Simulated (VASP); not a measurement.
# SrIr2 with PBEsol: from relaxation to properties, part 4 of 5

Aim: relax SrIr2, then compute properties on the relaxed cell. The start is a cell from a database of measured crystal structures.

VASP 6.6.1; PBEsol; plane waves and PAW (Sr_sv, Ir).

So far. Step 5 (Band structure (PBEsol)): There is no gap at this level. Step 6 (Total and projected DOS (PBEsol)): The finer mesh and the other smearing move the Fermi level by +0.02 eV from the 5×5×5 run, a small shift, which tests the Fermi level alone. Of the states within 0.3 eV of the Fermi level, the largest shares in the PAW spheres are Ir d 85 % and Ir p 5 %. The rest lies in smaller channels or between the spheres. The relaxed cell has a = 7.649 Å (conventional setting).

The database entry behind the starting cell differs from later determinations by our own check (an axis about 1.2 % short against later determinations), so it need not match the best structure at ambient conditions.

**7. Vibrations at Γ (PBEsol)**

Zone-centre modes test whether the atoms sit at a minimum within this cell. IBRION = 8 takes the force constants from linear response, which needs tightly converged orbitals.

The input, INCAR:

```
SYSTEM = SrIr2
PREC = Accurate
ENCUT = 400
EDIFF = 1E-08
NELM = 100
ISMEAR = 1
SIGMA = 0.2
LREAL = .FALSE.
ALGO = Normal
GGA = PS
NBANDS = 34
LASPH = .TRUE.
LORBIT = 11
LWAVE = .FALSE.
LCHARG = .FALSE.
KPAR = 4
IBRION = 8
ISIF = 2
```

The input, POSCAR:

```
SrIr2
1.0
    0.0000000000      3.8247348053      3.8247348053
    3.8247348053      0.0000000000      3.8247348053
    3.8247348053      3.8247348053      0.0000000000
Sr Ir
2 4
Direct
    0.0000000000      0.0000000000      0.0000000000
    0.2500000000      0.2500000000      0.2500000000
    0.6250000000      0.6250000000      0.6250000000
    0.1250000000      0.6250000000      0.6250000000
    0.6250000000      0.6250000000      0.1250000000
    0.6250000000      0.1250000000      0.6250000000
```

The input, KPOINTS:

```
Automatic mesh
0
Gamma
7 7 7
0 0 0
```

PAW data sets: Sr_sv and Ir (PBE family, release 64).

Launch:

```sh
> mpirun -np 4 vasp_std
```

The program printed:

```text
[... set-up lines as in an earlier step ...]
 entering main loop
       N       E                     dE             d eps       ncg     rms          rms(c)
DAV:   1     0.475142997507E+03    0.47514E+03   -0.22165E+04  1360   0.131E+03
DAV:   2    -0.168883238910E+01   -0.47683E+03   -0.46508E+03  1370   0.435E+02
DAV:   3    -0.455997288264E+02   -0.43911E+02   -0.42494E+02  2122   0.108E+02
DAV:   4    -0.484430997766E+02   -0.28434E+01   -0.28144E+01  2104   0.260E+01
DAV:   5    -0.485173976986E+02   -0.74298E-01   -0.74174E-01  2032   0.334E+00    0.620E+01
DAV:   6    -0.447775509416E+02    0.37398E+01   -0.31105E+01  2040   0.318E+01    0.133E+01
DAV:   7    -0.444272503259E+02    0.35030E+00   -0.26369E+00  1956   0.988E+00    0.115E+01
DAV:   8    -0.443491568585E+02    0.78093E-01   -0.31502E-01  1818   0.271E+00    0.318E+00
DAV:   9    -0.443390089831E+02    0.10148E-01   -0.63930E-02  2078   0.164E+00    0.110E+00
DAV:  10    -0.443381008065E+02    0.90818E-03   -0.75389E-03  1932   0.449E-01    0.154E-01
DAV:  11    -0.443381598186E+02   -0.59012E-04   -0.36022E-04  2004   0.107E-01    0.890E-02
DAV:  12    -0.443381559546E+02    0.38640E-05   -0.62255E-05  1920   0.391E-02    0.111E-02
DAV:  13    -0.443381565741E+02   -0.61956E-06   -0.20395E-06  1858   0.101E-02    0.255E-03
DAV:  14    -0.443381565421E+02    0.32035E-07   -0.26728E-07  2050   0.239E-03    0.311E-03
DAV:  15    -0.443381563723E+02    0.16983E-06   -0.57606E-08  1608   0.128E-03    0.302E-04
DAV:  16    -0.443381563719E+02    0.37562E-09   -0.47938E-09   802   0.436E-04
   1 F= -.44338156E+02 E0= -.44334385E+02  d E =-.113149E-01
 Linear response reoptimize wavefunctions to high precision
DAV:   1    -0.443381563692E+02    0.27048E-08   -0.10907E-09   798   0.233E-04
DAV:   2    -0.443381563694E+02   -0.22919E-09   -0.42777E-10   794   0.141E-04
DAV:   3    -0.443381563693E+02    0.10550E-09   -0.20602E-10   792   0.922E-05
 Linear response DOF=           2
 Linear response progress:
  Degree of freedom:   1/  2
       N       E                     dE             d eps       ncg     rms          rms(c)
RMM:   1    -0.301774794050E+00   -0.30177E+00    0.79736E-01  7423   0.360E+00
RMM:   2    -0.300489065875E+00    0.12857E-02   -0.62226E-02  7628   0.908E-01    0.321E-01
RMM:   3    -0.301595614373E+00   -0.11065E-02   -0.53299E-03  8716   0.282E-01    0.246E-01
RMM:   4    -0.301673149427E+00   -0.77535E-04   -0.10176E-03  7510   0.171E-01    0.163E-01
RMM:   5    -0.301576572611E+00    0.96577E-04   -0.35450E-04  6495   0.121E-01    0.445E-02
RMM:   6    -0.301692623670E+00   -0.11605E-03   -0.16925E-04 10327   0.403E-02    0.159E-02
RMM:   7    -0.301732583648E+00   -0.39960E-04   -0.31753E-05 10824   0.177E-02    0.116E-02
RMM:   8    -0.301752547653E+00   -0.19964E-04   -0.82847E-06 11042   0.780E-03    0.282E-03
RMM:   9    -0.301742366125E+00    0.10182E-04   -0.23221E-06 11161   0.416E-03    0.171E-03
RMM:  10    -0.301739880692E+00    0.24854E-05   -0.78525E-07 11467   0.220E-03    0.635E-04
RMM:  11    -0.301736332458E+00    0.35482E-05   -0.18632E-06 11452   0.146E-03    0.440E-04
RMM:  12    -0.301735442422E+00    0.89004E-06   -0.40668E-07 11133   0.108E-03    0.802E-05
RMM:  13    -0.301735211427E+00    0.23099E-06   -0.33117E-07 11412   0.868E-04    0.476E-05
RMM:  14    -0.301735180076E+00    0.31351E-07    0.57141E-07 11332   0.754E-04    0.514E-05
RMM:  15    -0.301734953446E+00    0.22663E-06   -0.84469E-08 11281   0.682E-04    0.245E-05
RMM:  16    -0.301734706960E+00    0.24649E-06    0.12613E-07 11218   0.640E-04    0.465E-05
RMM:  17    -0.301734939010E+00   -0.23205E-06   -0.10524E-07 11271   0.610E-04    0.403E-05
RMM:  18    -0.301734819709E+00    0.11930E-06   -0.12629E-07 11354   0.591E-04    0.230E-05
RMM:  19    -0.301734804417E+00    0.15292E-07   -0.23184E-07 11351   0.580E-04    0.271E-05
RMM:  20    -0.301734792433E+00    0.11984E-07   -0.10358E-07 11358   0.572E-04    0.256E-05
RMM:  21    -0.301734801927E+00   -0.94943E-08   -0.14474E-07 11401   0.568E-04    0.313E-05
RMM:  22    -0.301734690189E+00    0.11174E-06   -0.15571E-07 11482   0.565E-04    0.108E-05
RMM:  23    -0.301734579368E+00    0.11082E-06   -0.14468E-07 11544   0.563E-04    0.130E-05
RMM:  24    -0.301734606463E+00   -0.27095E-07   -0.12143E-07 11553   0.561E-04    0.113E-05
RMM:  25    -0.301734603368E+00    0.30954E-08   -0.16019E-07 11530   0.560E-04    0.640E-06
RMM:  26    -0.301734590227E+00    0.13140E-07   -0.15255E-07 11573   0.560E-04    0.121E-05
RMM:  27    -0.301734603174E+00   -0.12946E-07   -0.17795E-07 11652   0.559E-04    0.542E-06
RMM:  28    -0.301734604374E+00   -0.12002E-08   -0.17210E-07 11663   0.559E-04    0.824E-06
RMM:  29    -0.301734623776E+00   -0.19402E-07   -0.19612E-07 11722   0.559E-04    0.159E-06
RMM:  30    -0.301734630917E+00   -0.71408E-08   -0.18459E-07 11673   0.558E-04    0.513E-06
[...]
RMM:  53    -0.301734617868E+00    0.65019E-09   -0.17350E-07 12036   0.558E-04    0.246E-06
RMM:  54    -0.301734618276E+00   -0.40760E-09   -0.13797E-07 12053   0.558E-04    0.310E-06
RMM:  55    -0.301734617933E+00    0.34285E-09   -0.18547E-07 12049   0.558E-04    0.232E-06
RMM:  56    -0.301734618132E+00   -0.19910E-09   -0.16372E-07 12077   0.558E-04    0.301E-06
RMM:  57    -0.301734617848E+00    0.28413E-09   -0.17888E-07 12067   0.558E-04    0.229E-06
RMM:  58    -0.301734616665E+00    0.11834E-08   -0.14698E-07 12086   0.558E-04    0.294E-06
RMM:  59    -0.301734616584E+00    0.80671E-10   -0.17857E-07 12072   0.558E-04    0.247E-06
RMM:  60    -0.301734616634E+00   -0.49812E-10   -0.14128E-07 12109   0.558E-04    0.287E-06
RMM:  61    -0.301734616811E+00   -0.17696E-09   -0.18688E-07 12100   0.558E-04    0.229E-06
RMM:  62    -0.301734616760E+00    0.50270E-10   -0.15497E-07 12115   0.558E-04    0.278E-06
RMM:  63    -0.301734617636E+00   -0.87578E-09   -0.18142E-07 12212   0.558E-04    0.225E-06
RMM:  64    -0.301734618668E+00   -0.10321E-08   -0.14310E-07 12121   0.558E-04    0.239E-06
 first order change of Fermi-energy  -0.56261E-04
 force on displaced ion       1 direction 1 :  -7.368  -0.000   0.000
 Linear response progress:
  Degree of freedom:   2/  2
       N       E                     dE             d eps       ncg     rms          rms(c)
RMM:   1    -0.207942043511E+00   -0.20794E+00   -0.20245E-01 11901   0.191E+00
RMM:   2    -0.200168616369E+00    0.77734E-02   -0.11659E-02  9876   0.587E-01    0.231E-01
RMM:   3    -0.200268079165E+00   -0.99463E-04   -0.94676E-04 11994   0.121E-01    0.136E-01
RMM:   4    -0.200470435762E+00   -0.20236E-03   -0.67178E-04 12363   0.995E-02    0.152E-02
RMM:   5    -0.200470366240E+00    0.69522E-07   -0.59870E-05 14138   0.289E-02    0.132E-02
RMM:   6    -0.200467531281E+00    0.28350E-05   -0.10609E-05 13569   0.147E-02    0.819E-03
RMM:   7    -0.200463607853E+00    0.39234E-05   -0.55392E-06 14369   0.923E-03    0.177E-03
RMM:   8    -0.200455736338E+00    0.78715E-05   -0.13897E-06 16501   0.343E-03    0.112E-03
RMM:   9    -0.200452331997E+00    0.34043E-05   -0.26651E-07 17029   0.160E-03    0.695E-04
RMM:  10    -0.200450882287E+00    0.14497E-05   -0.30914E-07 16938   0.896E-04    0.459E-04
RMM:  11    -0.200449058299E+00    0.18240E-05    0.54127E-07 16384   0.600E-04    0.115E-04
RMM:  12    -0.200449283989E+00   -0.22569E-06   -0.34241E-07 17660   0.447E-04    0.508E-05
RMM:  13    -0.200449322855E+00   -0.38866E-07   -0.13714E-07 18080   0.385E-04    0.190E-05
RMM:  14    -0.200449366250E+00   -0.43396E-07   -0.14104E-07 17893   0.364E-04    0.668E-06
RMM:  15    -0.200449371002E+00   -0.47520E-08   -0.14961E-07 17665   0.355E-04    0.508E-06
RMM:  16    -0.200449367389E+00    0.36136E-08   -0.11035E-07 17396   0.352E-04    0.211E-06
RMM:  17    -0.200449367125E+00    0.26353E-09   -0.18511E-07 17243   0.351E-04    0.840E-07
RMM:  18    -0.200449367369E+00   -0.24415E-09   -0.14370E-07 16772   0.351E-04    0.117E-06
RMM:  19    -0.200449367621E+00   -0.25148E-09   -0.17874E-07 16518   0.350E-04    0.839E-07
RMM:  20    -0.200449367305E+00    0.31603E-09   -0.17098E-07 16303   0.350E-04    0.631E-07
RMM:  21    -0.200449367532E+00   -0.22659E-09   -0.19446E-07 16279   0.350E-04    0.454E-07
RMM:  22    -0.200449367377E+00    0.15499E-09   -0.13466E-07 16301   0.350E-04    0.366E-07
RMM:  23    -0.200449367490E+00   -0.11311E-09   -0.17782E-07 16252   0.350E-04    0.357E-07
RMM:  24    -0.200449367629E+00   -0.13950E-09   -0.12667E-07 16310   0.350E-04    0.373E-07
RMM:  25    -0.200449367655E+00   -0.25433E-10   -0.19383E-07 16355   0.350E-04    0.390E-07
 first order change of Fermi-energy   0.10463E-02
 force on displaced ion       3 direction 1 :  -5.616  -0.717  -0.717
 Linear response finished
```

It took 7.3 min on 4 MPI ranks of Intel Xeon Platinum 8375C at 2.90GHz (Ice Lake), shared host; peak memory 2.5 GiB; 29 min of CPU time.

Parts of OUTCAR (step 7):

```text
   k-points           NKPTS =     20   k-points in BZ     NKDIM =     20   number of bands    NBANDS=     34

   NELECT =      56.0000    total number of electrons

  Total       -0.0713660     -0.0713660     -0.0713660      0.0000000      0.0000000      0.0000000
  in kB       -1.0218045     -1.0218045     -1.0218045      0.0000000      0.0000000      0.0000000
  external PRESSURE =      -1.0218045 kB  Pullay stress =       0.0000000 kB

 POSITION                                       TOTAL-FORCE (eV/Angst)
 -----------------------------------------------------------------------------------
      0.00000      0.00000      0.00000         0.000000     -0.000000      0.000000
      1.91237      1.91237      1.91237        -0.000000      0.000000     -0.000000
      4.78092      4.78092      4.78092         0.000000      0.000000     -0.000000
      4.78092      2.86855      2.86855         0.000000      0.000000     -0.000000
      2.86855      2.86855      4.78092         0.000000      0.000000     -0.000000
      2.86855      4.78092      2.86855         0.000000      0.000000     -0.000000
 -----------------------------------------------------------------------------------
    total drift:                                0.000000      0.000000      0.000000

 Eigenvectors and eigenvalues of the dynamical matrix
 ----------------------------------------------------

   1 f  =    5.890512 THz    37.011178 2PiTHz  196.486327 cm-1    24.361189 meV
             X         Y         Z           dx          dy          dz
      0.000000  0.000000  0.000000     0.000000   -0.000000   -0.000000
      1.912367  1.912367  1.912367     0.000000   -0.000000   -0.000000
      4.780919  4.780919  4.780919    -0.288675   -0.288675   -0.288675
      4.780919  2.868551  2.868551    -0.288675    0.288675    0.288675
      2.868551  2.868551  4.780919     0.288675    0.288675   -0.288675
      2.868551  4.780919  2.868551     0.288675   -0.288675    0.288675

   2 f  =    5.029620 THz    31.602036 2PiTHz  167.770074 cm-1    20.800829 meV
             X         Y         Z           dx          dy          dz
      0.000000  0.000000  0.000000    -0.502103   -0.496894    0.031446
      1.912367  1.912367  1.912367     0.502103    0.496894   -0.031446
      4.780919  4.780919  4.780919     0.000000   -0.000000    0.000000
      4.780919  2.868551  2.868551    -0.000000   -0.000000    0.000000
      2.868551  2.868551  4.780919     0.000000   -0.000000   -0.000000
      2.868551  4.780919  2.868551     0.000000   -0.000000    0.000000

   3 f  =    5.029620 THz    31.602036 2PiTHz  167.770074 cm-1    20.800829 meV
             X         Y         Z           dx          dy          dz
      0.000000  0.000000  0.000000     0.192188   -0.234627   -0.638760
      1.912367  1.912367  1.912367    -0.192188    0.234627    0.638760
      4.780919  4.780919  4.780919    -0.000000   -0.000000   -0.000000
      4.780919  2.868551  2.868551    -0.000000   -0.000000   -0.000000
      2.868551  2.868551  4.780919    -0.000000    0.000000    0.000000
      2.868551  4.780919  2.868551    -0.000000   -0.000000   -0.000000

   4 f  =    5.029620 THz    31.602036 2PiTHz  167.770074 cm-1    20.800829 meV
             X         Y         Z           dx          dy          dz
      0.000000  0.000000  0.000000    -0.459300    0.445024   -0.301657
      1.912367  1.912367  1.912367     0.459300   -0.445024    0.301657
      4.780919  4.780919  4.780919    -0.000000    0.000000    0.000000
      4.780919  2.868551  2.868551    -0.000000   -0.000000   -0.000000
      2.868551  2.868551  4.780919     0.000000    0.000000   -0.000000
      2.868551  4.780919  2.868551    -0.000000    0.000000   -0.000000

   5 f  =    4.663911 THz    29.304215 2PiTHz  155.571316 cm-1    19.288376 meV
             X         Y         Z           dx          dy          dz
      0.000000  0.000000  0.000000    -0.179351    0.342311    0.461473
      1.912367  1.912367  1.912367    -0.179351    0.342311    0.461473
[...]
1.912367  1.912367  1.912367     0.333630   -0.331542    0.375596
      4.780919  4.780919  4.780919    -0.104004    0.250265   -0.126356
      4.780919  2.868551  2.868551    -0.121194    0.120083   -0.256538
      2.868551  2.868551  4.780919    -0.250562    0.103707   -0.127170
      2.868551  4.780919  2.868551     0.025363   -0.026475    0.003012

   8 f  =    2.880954 THz    18.101569 2PiTHz   96.098287 cm-1    11.914664 meV
             X         Y         Z           dx          dy          dz
      0.000000  0.000000  0.000000    -0.000000   -0.000000   -0.000000
      1.912367  1.912367  1.912367     0.000000   -0.000000    0.000000
      4.780919  4.780919  4.780919     0.373385   -0.293283   -0.080102
      4.780919  2.868551  2.868551    -0.373385   -0.403399    0.030014
      2.868551  2.868551  4.780919    -0.323297    0.403399    0.080102
      2.868551  4.780919  2.868551     0.323297    0.293283   -0.030014

   9 f  =    2.880954 THz    18.101569 2PiTHz   96.098287 cm-1    11.914664 meV
             X         Y         Z           dx          dy          dz
      0.000000  0.000000  0.000000     0.000000   -0.000000    0.000000
      1.912367  1.912367  1.912367     0.000000   -0.000000    0.000000
      4.780919  4.780919  4.780919     0.263932   -0.281685    0.017753
      4.780919  2.868551  2.868551    -0.263932    0.234644   -0.498576
      2.868551  2.868551  4.780919     0.216891   -0.234644   -0.017753
      2.868551  4.780919  2.868551    -0.216891    0.281685    0.498576

  10 f  =    2.880954 THz    18.101569 2PiTHz   96.098287 cm-1    11.914664 meV
             X         Y         Z           dx          dy          dz
      0.000000  0.000000  0.000000     0.000000   -0.000000    0.000000
      1.912367  1.912367  1.912367    -0.000000   -0.000000   -0.000000
      4.780919  4.780919  4.780919     0.202296    0.290927   -0.493223
      4.780919  2.868551  2.868551    -0.202296   -0.179475   -0.022821
      2.868551  2.868551  4.780919     0.313747    0.179475    0.493223
      2.868551  4.780919  2.868551    -0.313747   -0.290927    0.022821

  11 f  =    1.839235 THz    11.556257 2PiTHz   61.350291 cm-1     7.606463 meV
             X         Y         Z           dx          dy          dz
      0.000000  0.000000  0.000000    -0.000000   -0.000000    0.000000
      1.912367  1.912367  1.912367    -0.000000   -0.000000    0.000000
      4.780919  4.780919  4.780919    -0.289472    0.394044   -0.104572
      4.780919  2.868551  2.868551    -0.289472   -0.394044    0.104572
      2.868551  2.868551  4.780919     0.289472   -0.394044   -0.104572
      2.868551  4.780919  2.868551     0.289472    0.394044    0.104572

  12 f  =    1.839235 THz    11.556257 2PiTHz   61.350291 cm-1     7.606463 meV
             X         Y         Z           dx          dy          dz
      0.000000  0.000000  0.000000    -0.000000    0.000000    0.000000
      1.912367  1.912367  1.912367    -0.000000    0.000000   -0.000000
      4.780919  4.780919  4.780919    -0.287876   -0.106752    0.394628
      4.780919  2.868551  2.868551    -0.287876    0.106752   -0.394628
      2.868551  2.868551  4.780919     0.287876    0.106752    0.394628
      2.868551  4.780919  2.868551     0.287876   -0.106752   -0.394628

  13 f  =    0.704887 THz     4.428938 2PiTHz   23.512512 cm-1     2.915179 meV
             X         Y         Z           dx          dy          dz
      0.000000  0.000000  0.000000    -0.166455    0.059426    0.121058
      1.912367  1.912367  1.912367    -0.166455    0.059426    0.121058
      4.780919  4.780919  4.780919    -0.227979    0.051756    0.128082
      4.780919  2.868551  2.868551     0.333910   -0.466457   -0.390131
      2.868551  2.868551  4.780919     0.148903    0.428638   -0.205123
      2.868551  4.780919  2.868551    -0.042972   -0.089575    0.313090
    [... 43 further lines ...]
      2.868551  2.868551  4.780919    -0.304784    0.329750   -0.015235
      2.868551  4.780919  2.868551    -0.308602    0.333129   -0.018615

 ELASTIC MODULI CONTR FROM IONIC RELAXATION (kBar)
 Direction    XX          YY          ZZ          XY          YZ          ZX
 --------------------------------------------------------------------------------
 XX          -0.0000     -0.0000     -0.0000     -0.0000     -0.0000      0.0000
 YY          -0.0000     -0.0000     -0.0000     -0.0000     -0.0000     -0.0000
 ZZ          -0.0000     -0.0000     -0.0000     -0.0000     -0.0000      0.0000
 XY          -0.0000     -0.0000     -0.0000     -0.3991     -0.0000      0.0000
 YZ          -0.0000     -0.0000     -0.0000     -0.0000     -0.3991     -0.0000
 ZX           0.0000     -0.0000      0.0000      0.0000     -0.0000     -0.3991
 --------------------------------------------------------------------------------

[... 8 parts as in an earlier step ...]

[... 2 further parts left out ...]
```

Energies printed during the response cycles are not total energies of the cell.

Numbers from this step:

| Property | Result |
| --- | --- |
| bands | 34 |
| pressure of the cell | -0.1022 GPa |
| largest force of the cell | 0 eV/Å |
| Fermi energy | 6.046 eV |

Modes at Γ, with each element's share of the kinetic energy:

| mode | frequency (cm⁻¹) | symmetry | Sr % | Ir % |
| --- | --- | --- | --- | --- |
| 1 | -0.2 | acoustic | 18 | 82 |
| 2 | -0.2 | acoustic | 18 | 82 |
| 3 | -0.2 | acoustic | 18 | 82 |
| 4 | 23.5 | T1u | 9 | 91 |
| 5 | 23.5 | T1u | 9 | 91 |
| 6 | 23.5 | T1u | 9 | 91 |
| 7 | 61.4 | Eu | 0 | 100 |
| 8 | 61.4 | Eu | 0 | 100 |
| 9 | 96.1 | T2u | 0 | 100 |
| 10 | 96.1 | T2u | 0 | 100 |
| 11 | 96.1 | T2u | 0 | 100 |
| 12 | 155.6 | T1u | 72 | 28 |
| 13 | 155.6 | T1u | 72 | 28 |
| 14 | 155.6 | T1u | 72 | 28 |
| 15 | 167.8 | T2g | 100 | 0 |
| 16 | 167.8 | T2g | 100 | 0 |
| 17 | 167.8 | T2g | 100 | 0 |
| 18 | 196.5 | A2u | 0 | 100 |

Displacements in mode 4 (23.5 cm⁻¹), the largest set to 1:
```
Sr1  0.41  0.48  0.33
Sr2  0.41  0.48  0.33
Ir3 -0.93 -0.88 -1.00
Ir4  0.76 -0.02 -0.14
Ir5 -0.24 -0.19  0.86
Ir6  0.07  0.67  0.00
```

Displacements in mode 18 (196.5 cm⁻¹), the largest set to 1:
```
Sr1  0.00  0.00  0.00
Sr2  0.00  0.00  0.00
Ir3 -1.00 -1.00 -1.00
Ir4 -1.00  1.00  1.00
Ir5  1.00  1.00 -1.00
Ir6  1.00 -1.00  1.00
```

The three acoustic modes lie within 0.2 cm⁻¹ of zero, and all others are real. By the characters of their eigenvectors the optical modes sort into (cm⁻¹) Raman active: T2g 168; infrared active: T1u 24, T1u 156; silent: Eu 61, T2u 96, A2u 196. With a centre of inversion no mode is active in both.

(Continued in part 5 of 5.)

[Lines on the potential files, build, host, timing and source positions are cut from VASP's logs without a mark.]

[Logs are printed without paths, hosts, clocks, repeated set-up lines and the standing remarks that a program may print on its own settings, such as how far it seeks lower states.]

[Hosts, paths, dates, database ids (printed as entryN), source tags and the programs' standing remarks are cut or masked in the printed files.]

[A measured line is paired with the nearest computed mode of its activity, which favours agreement.]

[In band tables of VASP the shares of atoms and orbitals are scaled to a sum of 1 inside the atoms' spheres.]
